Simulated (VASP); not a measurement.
# Be6Ge (Pm-3m) in VASP: notebook

The runs below take Be6Ge through single point, relaxation of cell and atoms, with PBE.

Everything below comes from runs of VASP 6.6.1. Logs are shortened: lines on timing, memory, paths and dates and some standing lists are left out, and cuts for length are marked.

### Step 1. The cell of the first run

It takes space group Pm-3m (No. 221, cubic). The conventional cell has a = 4.901 Å, b = 4.901 Å, c = 4.901 Å, α = 90.00°, β = 90.00°, γ = 90.00°. Be (site symmetry 4mm) has 5 Be at 1.94 to 2.09 Å as nearest neighbours. Ge (site symmetry m-3m) has 24 Be at 3.60 Å as nearest neighbours.

The cell was built by a generator and needn't be a form met in nature.

### Step 2. Single point, PBE (species swapped into the EuB6 type (Pm-3m, No. 221))

The input, INCAR:

```
PREC = Accurate ; ENCUT = 520
EDIFF = 1E-6 ; ISMEAR = 0
SIGMA = 0.1 ; LREAL = False
LASPH = True ; NELM = 80
ALGO = Normal ; ISIF = 2
LWAVE = False ; LCHARG = False
GGA = PE ; NBANDS = 22
```

The input, KPOINTS:

```
Automatic mesh
0
Gamma
  8 8 8
```

The input, POSCAR:

```
Be6Ge
1.0
    4.9010903272      0.0000000000      0.0000000000
    0.0000000000      4.9010903272      0.0000000000
    0.0000000000      0.0000000000      4.9010903272
Be Ge
6 1
Direct
    0.8021625693      0.5000000000      0.5000000000
    0.1978374307      0.5000000000      0.5000000000
    0.5000000000      0.5000000000      0.8021625693
    0.5000000000      0.5000000000      0.1978374307
    0.5000000000      0.1978374307      0.5000000000
    0.5000000000      0.8021625693      0.5000000000
    0.0000000000      0.0000000000      0.0000000000
```

Potentials or basis: VASP PAW PBE potentials, release 64 (Be, Ge_d).

The run is started by

```bash
> cat potpaw_PBE.64/Be/POTCAR potpaw_PBE.64/Ge_d/POTCAR > POTCAR
> mpirun -np 1 vasp_std > vasp.out
```

OUTCAR:

```text
PREC = Accurate
   ENCUT = 520
   EDIFF = 1E-6
   ISMEAR = 0
   LREAL = False
   LASPH = True
   NELM = 80
   ISIF = 2
   GGA = PE

 ion  position               nearest neighbor table
   1  0.802  0.500  0.500-   2 1.94   3 2.09   4 2.09   5 2.09   6 2.09
   2  0.198  0.500  0.500-   1 1.94   3 2.09   4 2.09   5 2.09   6 2.09
   3  0.500  0.500  0.802-   4 1.94   2 2.09   1 2.09   5 2.09   6 2.09
   4  0.500  0.500  0.198-   3 1.94   2 2.09   1 2.09   5 2.09   6 2.09
   5  0.500  0.198  0.500-   6 1.94   2 2.09   3 2.09   4 2.09   1 2.09
   6  0.500  0.802  0.500-   5 1.94   2 2.09   3 2.09   4 2.09   1 2.09
   7  0.000  0.000  0.000-

  LATTYP: Found a simple cubic cell.
 ALAT       =     4.9010903272

  Lattice vectors:

 A1 = (   4.9010903272,   0.0000000000,   0.0000000000)
 A2 = (   0.0000000000,   4.9010903272,   0.0000000000)
 A3 = (   0.0000000000,   0.0000000000,   4.9010903272)

Analysis of symmetry for initial positions (statically):
=====================================================================
 Subroutine PRICEL returns:
 Original cell was already a primitive cell.

 Routine SETGRP: Setting up the symmetry group for a
 simple cubic supercell.

 Subroutine GETGRP returns: Found 48 space group operations
 (whereof 48 operations were pure point group operations)
 out of a pool of 48 trial point group operations.

The static configuration has the point symmetry O_h .

Analysis of symmetry for dynamics (positions and initial velocities):
=====================================================================
 Subroutine PRICEL returns:
 Original cell was already a primitive cell.

 Routine SETGRP: Setting up the symmetry group for a
 simple cubic supercell.

 Subroutine GETGRP returns: Found 48 space group operations
 (whereof 48 operations were pure point group operations)
 out of a pool of 48 trial point group operations.

The dynamic configuration has the point symmetry O_h .

 Subroutine INISYM returns: Found 48 space group operations
 (whereof 48 operations are pure point group operations),
 and found     1 'primitive' translations

----------------------------------------------------------------------------------------

                                     Primitive cell

  volume of cell :     117.7276

  direct lattice vectors                    reciprocal lattice vectors
     4.901090327  0.000000000  0.000000000     0.204036231  0.000000000  0.000000000
     0.000000000  4.901090327  0.000000000     0.000000000  0.204036231  0.000000000
     0.000000000  0.000000000  4.901090327     0.000000000  0.000000000  0.204036231

  length of vectors
     4.901090327  4.901090327  4.901090327     0.204036231  0.204036231  0.204036231

  position of ions in fractional coordinates (direct lattice)
     0.802162569  0.500000000  0.500000000
     0.197837431  0.500000000  0.500000000
     0.500000000  0.500000000  0.802162569
     0.500000000  0.500000000  0.197837431
     0.500000000  0.197837431  0.500000000
     0.500000000  0.802162569  0.500000000
     0.000000000  0.000000000  0.000000000

  ion indices of the primitive-cell ions
   primitive index   ion index
                 1           1
                 2           2
                 3           3
                 4           4
                 5           5
                 6           6
                 7           7

----------------------------------------------------------------------------------------

 KPOINTS: Automatic mesh

Automatic generation of k-mesh.
 Grid dimensions read from file:
 generate k-points for:    8    8    8

 Generating k-lattice:

  Cartesian coordinates                     Fractional coordinates (reciprocal lattice)
     0.025504529  0.000000000  0.000000000     0.125000000  0.000000000  0.000000000
     0.000000000  0.025504529  0.000000000     0.000000000  0.125000000  0.000000000
     0.000000000  0.000000000  0.025504529     0.000000000  0.000000000  0.125000000

  Length of vectors
     0.025504529  0.025504529  0.025504529

  Shift w.r.t. Gamma in fractional coordinates (k-lattice)
     0.000000000  0.000000000  0.000000000

 Subroutine IBZKPT returns following result:
 ===========================================

 Found     35 irreducible k-points:

 Following reciprocal coordinates:
            Coordinates               Weight
  0.000000  0.000000  0.000000      1.000000
  0.125000  0.000000  0.000000      6.000000
  0.250000  0.000000  0.000000      6.000000
  0.375000  0.000000  0.000000      6.000000
  0.500000  0.000000  0.000000      3.000000
  0.125000  0.125000  0.000000     12.000000
[... 16 lines left out ...]
  0.375000  0.375000  0.125000     24.000000
  0.500000  0.375000  0.125000     24.000000
 [... further k-points ...]
   k-points           NKPTS =     35   k-points in BZ     NKDIM =     35   number of bands    NBANDS=     22
   number of dos      NEDOS =    301   number of ions     NIONS =      7
   total plane-waves  NPLWV =  46656
   dimension x,y,z NGX =    36 NGY =   36 NGZ =   36
   dimension x,y,z NGXF=    72 NGYF=   72 NGZF=   72
   ions per type =               6   1
   NGX,Y,Z   is equivalent  to a cutoff of  12.21, 12.21, 12.21 a.u.
   NGXF,Y,Z  is equivalent  to a cutoff of  24.42, 24.42, 24.42 a.u.
 SYSTEM =  unknown system
   PREC   = accura    normal or accurate (medium, high low for compatibility)
   ISTART =      0    job   : 0-new  1-cont  2-samecut
   ICHARG =      2    charge: 1-file 2-atom 10-const
   ISPIN  =      1    spin polarized calculation?
   LNONCOLLINEAR =      F non collinear calculations
   LSORBIT =      F    spin-orbit coupling
   LASPH  =      T    aspherical Exc in radial PAW
   ENCUT  =  520.0 eV  38.22 Ry    6.18 a.u.   9.11  9.11  9.11*2*pi/ulx,y,z
   NELM   =     80;   NELMIN=  2; NELMDL= -5     # of ELM steps
   EDIFF  = 0.1E-05   stopping-criterion for ELM
   LREAL  =      F    real-space projection
   EDIFFG = 0.1E-04   stopping-criterion for IOM
   NSW    =      0    number of steps for IOM
   IBRION =     -1    ionic relax: 0-MD 1-quasi-New 2-CG
   NFREE  =      0    steps in history (QN), initial steepest desc. (CG)
   ISIF   =      2    stress and relaxation
   ISYM   =      2    0-nonsym 1-usesym 2-fastsym
   POTIM  = 0.5000    time-step for ionic-motion
   TEBEG  =    0.0;   TEEND  =   0.0 temperature during run
   PSTRESS=    0.0 pullay stress
   NELECT =      26.0000    total number of electrons
   NUPDOWN=      -1.0000    fix difference up-down
   EMIN   =  10.00;   EMAX   =-10.00  energy-range for DOS
   EFERMI =   0.00;   METHOD = LEGACY
   ISMEAR =     0;   SIGMA  =   0.10  broadening in eV -4-tet -1-fermi 0-gaus
   EFERMI_NEDOS =   21; number of points for ismear=-14 and -15
   IALGO  =     38    algorithm
   IMIX   =      4    mixing-type and parameters
     AMIX     =   0.40;   BMIX     =  1.00
     AMIX_MAG =   1.60;   BMIX_MAG =  1.00
  volume/ion in A,a.u.               =      16.82       113.49
  Fermi-wavevector in a.u.,A,eV,Ry     =   0.989555  1.869988 13.323083  0.979219
  Thomas-Fermi vector in A             =   2.121162
   LORBIT       =      0    0 simple, 1 ext, 2 COOP (PROOUT), +10 PAW based schemes
   GGA     = PE    functional components
   LHFCALC =     F    Hartree Fock is set to
   AEXX    =    0.0000 exact exchange contribution
   IVDW    =     0    specifies the selected vdW correction
   LEPSILON=     F    determine dielectric tensor
   LRPA    =     F    only Hartree local field effects (RPA)
 non-spin polarized calculation
 Gauss-broadening in eV      SIGMA  =   0.10
  energy-cutoff  :      520.00
  volume of cell :      117.73
 maximum number of plane-waves:      3191
   NGX = 19   NGY = 19   NGZ = 19

 number of electron      25.9999985 magnetization

 Free energy of the ion-electron system (eV)
  ---------------------------------------------------
  ext. energy  EPLUGINS =         0.00000000
  ---------------------------------------------------
  free energy    TOTEN  =       -17.32065696 eV

  energy without entropy =      -17.29478972  energy(sigma->0) =      -17.30772334

 E-fermi :   1.9028     XC(G=0):  -8.5456

 val. band max:        1.8751485117   @ k =   0.2500   0.1250   0.1250
 cond. band min:       1.9040107188   @ k =   0.2500   0.1250   0.1250
 fundamental gap:      0.0288622071
 Fermi energy:         1.9027875006

 k-point     1 :       0.0000    0.0000    0.0000
  band No.  band energies     occupation
      1     -23.5309      2.00000
      2     -23.5309      2.00000
      3     -23.5294      2.00000
      4     -23.5294      2.00000
      5     -23.5294      2.00000
      6      -6.7789      2.00000
[... 14 lines left out ...]
     21       5.9218      0.00000
     22       5.9218      0.00000

 k-point     2 :       0.1250    0.0000    0.0000
  band No.  band energies     occupation
      1     -23.5309      2.00000
      2     -23.5308      2.00000
      3     -23.5295      2.00000
      4     -23.5295      2.00000
      5     -23.5294      2.00000
      6      -6.7166      2.00000
[... 14 lines left out ...]
     21       6.3538      0.00000
     22       6.3538      0.00000

 k-point     3 :       0.2500    0.0000    0.0000
  band No.  band energies     occupation
      1     -23.5309      2.00000
      2     -23.5307      2.00000
      3     -23.5295      2.00000
      4     -23.5295      2.00000
      5     -23.5294      2.00000
      6      -6.5360      2.00000
[... 14 lines left out ...]
     21       7.0106      0.00000
     22       7.0106      0.00000

 k-point     4 :       0.3750    0.0000    0.0000
  band No.  band energies     occupation
      1     -23.5309      2.00000
      2     -23.5306      2.00000
      3     -23.5295      2.00000
      4     -23.5295      2.00000
      5     -23.5294      2.00000
      6      -6.2643      2.00000
[... 14 lines left out ...]
     21       7.2470      0.00000
     22       7.2470      0.00000

 k-point     5 :       0.5000    0.0000    0.0000
  band No.  band energies     occupation
      1     -23.5309      2.00000
      2     -23.5306      2.00000
      3     -23.5295      2.00000
      4     -23.5295      2.00000
      5     -23.5294      2.00000
      6      -6.0545      2.00000
[... 14 lines left out ...]
     21       7.2434      0.00000
     22       7.2434      0.00000

 k-point     6 :       0.1250    0.1250    0.0000
  band No.  band energies     occupation
      1     -23.5309      2.00000
      2     -23.5308      2.00000
      3     -23.5295      2.00000
      4     -23.5294      2.00000
      5     -23.5294      2.00000
      6      -6.6554      2.00000
[... 14 lines left out ...]
     21       6.0967      0.00000
     22       6.7248      0.00000

 k-point     7 :       0.2500    0.1250    0.0000
  band No.  band energies     occupation
      1     -23.5309      2.00000
      2     -23.5307      2.00000
      3     -23.5295      2.00000
      4     -23.5295      2.00000
      5     -23.5294      2.00000
      6      -6.4783      2.00000
[... 324 lines left out ...]
      6      -6.2610      2.00000
[... 14 lines left out ...]
     21       6.6013      0.00000
     22       7.8638      0.00000

 k-point    21 :       0.3750    0.2500    0.1250
  band No.  band energies     occupation
      1     -23.5308      2.00000
      2     -23.5306      2.00000
      3     -23.5295      2.00000
      4     -23.5295      2.00000
      5     -23.5295      2.00000
      6      -6.0317      2.00000
[... 14 lines left out ...]
     21       7.2760      0.00000
     22       8.5657      0.00000

 k-point    22 :       0.5000    0.2500    0.1250
  band No.  band energies     occupation
      1     -23.5308      2.00000
      2     -23.5305      2.00000
      3     -23.5296      2.00000
      4     -23.5295      2.00000
      5     -23.5295      2.00000
      6      -5.8762      2.00000
[... 14 lines left out ...]
     21       7.5735      0.00000
     22       8.8933      0.00000

 k-point    23 :       0.3750    0.3750    0.1250
  band No.  band energies     occupation
      1     -23.5307      2.00000
      2     -23.5305      2.00000
      3     -23.5296      2.00000
      4     -23.5295      2.00000
      5     -23.5295      2.00000
      6      -5.8593      2.00000
[... 14 lines left out ...]
     21       7.1657      0.00000
     22       9.4569      0.00000

 k-point    24 :       0.5000    0.3750    0.1250
  band No.  band energies     occupation
      1     -23.5307      2.00000
      2     -23.5305      2.00000
      3     -23.5296      2.00000
      4     -23.5295      2.00000
      5     -23.5295      2.00000
      6      -5.7642      2.00000
[... 14 lines left out ...]
     21       7.7363      0.00000
     22       9.4528      0.00000

 [... further k-points ...]

------------------------ aborting loop because EDIFF is reached ----------------------------------------

  FORCE on cell =-STRESS in cart. coord.  units (eV):
  Direction    XX          YY          ZZ          XY          YZ          ZX
  --------------------------------------------------------------------------------------
  -------------------------------------------------------------------------------------
  Total        0.0316961      0.0316961      0.0316961     -0.0000000     -0.0000000     -0.0000000
  in kB        0.4313588      0.4313588      0.4313588     -0.0000000     -0.0000000     -0.0000000
  external PRESSURE =       0.4313588 kB  Pullay stress =       0.0000000 kB

 VOLUME and BASIS-vectors are now :
 -----------------------------------------------------------------------------
  energy-cutoff  :      520.00
  volume of cell :      117.73
      direct lattice vectors                 reciprocal lattice vectors
     4.901090327  0.000000000  0.000000000     0.204036231  0.000000000  0.000000000
     0.000000000  4.901090327  0.000000000     0.000000000  0.204036231  0.000000000
     0.000000000  0.000000000  4.901090327     0.000000000  0.000000000  0.204036231

 POSITION                                       TOTAL-FORCE (eV/Angst)
 -----------------------------------------------------------------------------------
      3.93147      2.45055      2.45055         0.006534      0.000000      0.000000
      0.96962      2.45055      2.45055        -0.006534      0.000000      0.000000
      2.45055      2.45055      3.93147        -0.000000      0.000000      0.006534
      2.45055      2.45055      0.96962         0.000000      0.000000     -0.006534
      2.45055      0.96962      2.45055         0.000000     -0.006534      0.000000
      2.45055      3.93147      2.45055        -0.000000      0.006534      0.000000
      0.00000      0.00000      0.00000         0.000000      0.000000      0.000000
 -----------------------------------------------------------------------------------
    total drift:                                0.000000      0.000000      0.000000

  FREE ENERGIE OF THE ION-ELECTRON SYSTEM (eV)
  ---------------------------------------------------
  free  energy   TOTEN  =       -17.3206569572 eV

  energy  without entropy=      -17.2947897185  energy(sigma->0) =      -17.30772334
```

It took 54 s on 1 thread of Intel Xeon 6975P-C (Granite Rapids), shared host; peak memory 0.23 GiB.

Results:

```yaml
Free_energy: -17.3207 eV
Pressure: 0.0 GPa
Largest_force: 0.007 eV/Å
Band_gap_on_the_k_mesh: none (metal or under the smearing width)
```

Forces on the atoms (eV/Å):
```
Be   0.007  0.000  0.000
Be  -0.007  0.000  0.000
Be   0.000  0.000  0.007
Be   0.000  0.000 -0.007
Be   0.000 -0.007  0.000
Be   0.000  0.007  0.000
Ge   0.000  0.000  0.000
```

Levels at points of the mesh, in eV from the Fermi level:
```csv
k point,band 11,band 12,band 13,band 14,band 15,band 16
"(0.00, 0.00, 0.00)",-1.92,-1.37,-1.37,1.72,1.72,1.72
"(0.50, 0.00, 0.00)",-1.92,-1.09,-0.77,-0.77,1.02,2.18
"(0.50, 0.50, 0.00)",-1.25,-0.56,0.33,0.33,0.73,1.05
"(0.50, 0.50, 0.50)",-2.45,-2.45,-2.45,1.56,1.56,1.56
```

[end of part 1 of 2]
